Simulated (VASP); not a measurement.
All values below come from PBE GGA, VASP's PBE PAW potentials (set 64) (plane waves; VASP 6.6.1).

A VASP calculation is set up with these files.

KPOINTS:
```
Automatic mesh
0
Gamma
10 10 10
0 0 0
```

**INCAR**
```
SYSTEM = PtAl2
PREC = Accurate
ENCUT = 500
EDIFF = 1E-6
NELM = 100
ALGO = Normal
LREAL = .FALSE.
LASPH = .TRUE.
ISMEAR = 1
SIGMA = 0.1
GGA = PE
LMAXMIX = 6
LWAVE = .FALSE.
LCHARG = .FALSE.
IBRION = 2
ISIF = 3
NSW = 40
EDIFFG = -0.02
PSTRESS = 450
```

File POSCAR:
```
PtAl2
1.0
  0.0000000000   2.7662396735   2.7662396735
  2.7662396735   0.0000000000   2.7662396735
  2.7662396735   2.7662396735   0.0000000000
Al Pt
2 1
Cart
  1.3831198367   1.3831198367   1.3831198367
  4.1493595103   4.1493595103   4.1493595103
  2.7662396735   0.0000000000   2.7662396735
```

POTCAR, in this order: Al Pt (PBE.64 set). Program: vasp_std.

Unless said otherwise, spin-orbit coupling is left out, though it shifts the bands of the heavy elements here.

Task: Estimate the energy per atom (σ→0), pressure, band gap (on the k-mesh).

Result: 
```json
{
 "energy per atom (σ→0)": "-5.027 eV/atom",
 "band gap (on the k-mesh)": "none (metal, semimetal or under 0.01 eV)",
 "pressure": "448.8 kbar"
}
```

File OSZICAR:
```
...
DAV:   5    -0.157901581395E+02   -0.19957E-03   -0.19957E-03  1420   0.409E-01    0.123E+01
DAV:   6    -0.152063059125E+02    0.58385E+00   -0.22621E+00  1320   0.156E+01    0.342E+00
DAV:   7    -0.151179076354E+02    0.88398E-01   -0.10815E-01  1236   0.345E+00    0.226E+00
DAV:   8    -0.150820250581E+02    0.35883E-01   -0.20254E-02  1296   0.149E+00    0.256E-01
DAV:   9    -0.150821321870E+02   -0.10713E-03   -0.11101E-03  1332   0.332E-01    0.167E-01
DAV:  10    -0.150821960907E+02   -0.63904E-04   -0.20295E-04  1252   0.122E-01    0.143E-02
DAV:  11    -0.150821964129E+02   -0.32221E-06   -0.31332E-06  1368   0.188E-02
   1 F= -.31916628E+01 E0= -.31909418E+01  d E =-.319166E+01
```

The compound is PtAl2 in the fluorite structure. It was relaxed first under an external pressure of 45 GPa.
